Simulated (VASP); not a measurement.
Calculation: PBEsol GGA, VASP's PBE PAW potentials (set 64) (plane waves; VASP).

VASP ran on this input.

POSCAR:
```
TlBr
1
    3.4250362434     0.0000000000     0.0000000000
   -0.0000000000     3.4250362434     0.0000000000
   -0.0000000000    -0.0000000000     3.4250362434
Tl Br
1 1
Direct
  0.0000000000   0.0000000000   0.0000000000
  0.5000000000   0.5000000000   0.5000000000
```

INCAR:
```
NSW  =  40
LWAVE  =  .FALSE.
LASPH  =  .TRUE.   # aspherical one-centre terms
ISMEAR  =  1   # Methfessel-Paxton
ENCUT  =  500
GGA  =  PS   # PBEsol
IBRION  =  2   # conjugate gradients
SYSTEM  =  TlBr
LREAL  =  .FALSE.   # projection in real space or not
EDIFF  =  1E-6
SIGMA  =  0.1
PSTRESS  =  300   # kbar
LMAXMIX  =  4   # l cut-off of mixed one-centre charges
ISIF  =  3
EDIFFG  =  -0.02
ALGO  =  Normal
LCHARG  =  .FALSE.
NELM  =  100   # most electronic steps
PREC  =  Accurate
```

KPOINTS:
```
kpoints
0
gamma
  11 11 11
```

POTCAR, in this order: Tl_d Br (PBE.64 set). Program: vasp_std.

The resulting files:

OUTCAR:
```
 ion  position               nearest neighbor table
   1  0.000  0.000  0.000-   2 2.97   2 2.97   2 2.97   2 2.97   2 2.97   2 2.97   2 2.97   2 2.97
  LATTYP: Found a simple cubic cell.
 ALAT       =     3.4250362434
 Subroutine PRICEL returns:
 Original cell was already a primitive cell.
 Subroutine GETGRP returns: Found 48 space group operations
The static configuration has the point symmetry O_h .
The dynamic configuration has the point symmetry O_h .
 Subroutine INISYM returns: Found 48 space group operations
 Subroutine IBZKPT returns following result:
 Found     56 irreducible k-points:

 Following reciprocal coordinates:
            Coordinates               Weight
  0.000000  0.000000  0.000000      1.000000
  0.090909  0.000000  0.000000      6.000000
  0.181818  0.000000  0.000000      6.000000
  0.272727  0.000000  0.000000      6.000000
  0.363636  0.000000  0.000000      6.000000
  0.454545  0.000000  0.000000      6.000000
  0.090909  0.090909  0.000000     12.000000
  0.181818  0.090909  0.000000     24.000000
  0.272727  0.090909  0.000000     24.000000
  0.363636  0.090909  0.000000     24.000000
  0.454545  0.090909  0.000000     24.000000
  0.181818  0.181818  0.000000     12.000000
  0.272727  0.181818  0.000000     24.000000
  0.363636  0.181818  0.000000     24.000000
  0.454545  0.181818  0.000000     24.000000
  0.272727  0.272727  0.000000     12.000000
  0.363636  0.272727  0.000000     24.000000
  0.454545  0.272727  0.000000     24.000000
  0.363636  0.363636  0.000000     12.000000
  0.454545  0.363636  0.000000     24.000000
  0.454545  0.454545  0.000000     12.000000
  0.090909  0.090909  0.090909      8.000000
  0.181818  0.090909  0.090909     24.000000
  0.272727  0.090909  0.090909     24.000000
  0.363636  0.090909  0.090909     24.000000
  0.454545  0.090909  0.090909     24.000000
  0.181818  0.181818  0.090909     24.000000
  0.272727  0.181818  0.090909     48.000000
  0.363636  0.181818  0.090909     48.000000
  0.454545  0.181818  0.090909     48.000000
  0.272727  0.272727  0.090909     24.000000
  0.363636  0.272727  0.090909     48.000000
  0.454545  0.272727  0.090909     48.000000
  0.363636  0.363636  0.090909     24.000000
  0.454545  0.363636  0.090909     48.000000
  0.454545  0.454545  0.090909     24.000000
  0.181818  0.181818  0.181818      8.000000
  0.272727  0.181818  0.181818     24.000000
  0.363636  0.181818  0.181818     24.000000
  0.454545  0.181818  0.181818     24.000000
   k-points           NKPTS =     56   k-points in BZ     NKDIM =     56   number of bands    NBANDS=     14
   number of dos      NEDOS =    301   number of ions     NIONS =      2
   total plane-waves  NPLWV =  21952
   dimension x,y,z NGX =    28 NGY =   28 NGZ =   28
   dimension x,y,z NGXF=    56 NGYF=   56 NGZF=   56
   ions per type =               1   1
   PREC   = accura    normal or accurate (medium, high low for compatibility)
   ISTART =      0    job   : 0-new  1-cont  2-samecut
   ICHARG =      2    charge: 1-file 2-atom 10-const
   ISPIN  =      1    spin polarized calculation?
   LNONCOLLINEAR =      F non collinear calculations
   LSORBIT =      F    spin-orbit coupling
   INIWAV =      1    electr: 0-lowe 1-rand  2-diag
   ENCUT  =  500.0 eV  36.75 Ry    6.06 a.u.   6.24  6.24  6.24*2*pi/ulx,y,z
   NELM   =    100;   NELMIN=  2; NELMDL= -5     # of ELM steps
   EDIFF  = 0.1E-05   stopping-criterion for ELM
   LREAL  =      F    real-space projection
   NLSPLINE    = F    spline interpolate recip. space projectors
   LMAXMIX     =    4 max onsite mixed and CHGCAR
   VOSKOWN=      0    Vosko Wilk Nusair interpolation
...
```

### OSZICAR
```
       N       E                     dE             d eps       ncg     rms          rms(c)
DAV:   1     0.973849395498E+02    0.97385E+02   -0.10467E+04  1672   0.128E+03
DAV:   2    -0.208541983912E+01   -0.99470E+02   -0.97047E+02  1940   0.267E+02
DAV:   3    -0.486705205334E+01   -0.27816E+01   -0.27788E+01  1784   0.410E+01
DAV:   4    -0.487840444134E+01   -0.11352E-01   -0.11352E-01  1820   0.313E+00
DAV:   5    -0.487849256250E+01   -0.88121E-04   -0.88122E-04  1802   0.266E-01    0.103E+01
DAV:   6    -0.478814056938E+01    0.90352E-01   -0.16571E-01  1664   0.353E+00    0.623E+00
DAV:   7    -0.478128423159E+01    0.68563E-02   -0.80637E-02  1730   0.213E+00    0.112E+00
DAV:   8    -0.477931598591E+01    0.19682E-02   -0.13748E-02  1628   0.106E+00    0.113E-01
DAV:   9    -0.477936149451E+01   -0.45509E-04   -0.72494E-04  1712   0.218E-01    0.591E-02
DAV:  10    -0.477935636830E+01    0.51262E-05   -0.85845E-05  1726   0.927E-02    0.133E-02
DAV:  11    -0.477935464055E+01    0.17277E-05   -0.12160E-05  1718   0.323E-02    0.474E-03
DAV:  12    -0.477935447428E+01    0.16627E-06   -0.24899E-06  1238   0.158E-02
   1 F= 0.27439075E+01 E0= 0.27440174E+01  d E =0.274391E+01
       N       E                     dE             d eps       ncg     rms          rms(c)
DAV:   1    -0.474118459256E+01    0.38170E-01   -0.11173E-01  1580   0.326E+00    0.428E-01
DAV:   2    -0.473622576597E+01    0.49588E-02   -0.92067E-03  1604   0.991E-01    0.179E-01
DAV:   3    -0.473540824823E+01    0.81752E-03   -0.28898E-03  1604   0.531E-01    0.130E-01
DAV:   4    -0.473540202985E+01    0.62184E-05   -0.85519E-05  1694   0.807E-02    0.326E-02
DAV:   5    -0.473540182638E+01    0.20348E-06   -0.15185E-05  1688   0.446E-02    0.118E-02
DAV:   6    -0.473540201230E+01   -0.18593E-06   -0.90885E-07   910   0.786E-03
   2 F= 0.27440973E+01 E0= 0.27442315E+01  d E =0.189719E-03
       N       E                     dE             d eps       ncg     rms          rms(c)
DAV:   1    -0.476589525036E+01   -0.30493E-01   -0.45352E-02  1592   0.209E+00    0.272E-01
DAV:   2    -0.476388857551E+01    0.20067E-02   -0.36949E-03  1604   0.620E-01    0.114E-01
DAV:   3    -0.476355194195E+01    0.33663E-03   -0.11796E-03  1610   0.338E-01    0.840E-02
DAV:   4    -0.476354451016E+01    0.74318E-05   -0.34243E-05  1694   0.511E-02    0.209E-02
DAV:   5    -0.476354309553E+01    0.14146E-05   -0.67292E-06  1628   0.294E-02    0.700E-03
DAV:   6    -0.476354291110E+01    0.18443E-06   -0.38830E-07   850   0.519E-03
   3 F= 0.27438236E+01 E0= 0.27439397E+01  d E =-.839710E-04
```

### OUTCAR
```
------------------------ aborting loop because EDIFF is reached ----------------------------------------
  FORCE on cell =-STRESS in cart. coord.  units (eV):
  Direction    XX          YY          ZZ          XY          YZ          ZX
  --------------------------------------------------------------------------------------
  Total        7.5068450      7.5068450      7.5068450      0.0000000      0.0000000      0.0000000
  in kB      299.9791636    299.9791636    299.9791636      0.0000000      0.0000000      0.0000000
  external PRESSURE =      -0.0208364 kB  Pullay stress =     300.0000000 kB
  volume of cell :       40.09
      direct lattice vectors                 reciprocal lattice vectors
     3.422622345  0.000000000 -0.000000000     0.292173632 -0.000000000  0.000000000
     0.000000000  3.422622345  0.000000000     0.000000000  0.292173632  0.000000000
    -0.000000000  0.000000000  3.422622345     0.000000000 -0.000000000  0.292173632
  FREE ENERGIE OF THE ION-ELECTRON SYSTEM (eV)
  ---------------------------------------------------
  free  energy   TOTEN  =        -4.7635429111 eV

  energy  without entropy=       -4.7631943591  energy(sigma->0) =       -4.76342673
  enthalpy is  TOTEN    =         2.7438235606 eV   P V=        7.5073664717

 reached required accuracy - stopping structural energy minimisation
```
(Selected blocks of OUTCAR.)

### CONTCAR
```
TlBr
   1.00000000000000
     3.4226223450585631    0.0000000000000000   -0.0000000000000000
     0.0000000000000000    3.4226223450585631    0.0000000000000000
    -0.0000000000000000    0.0000000000000000    3.4226223450585631
  Tl              Br
     1     1
Direct
     0.0000000000000000    0.0000000000000000    0.0000000000000000
     0.5000000000000000    0.5000000000000000    0.5000000000000000
```

The compound is TlBr in the CsCl type structure. This run relaxes it under an external pressure of 30 GPa. Symmetry was kept, so distortions that lower it aren't found.
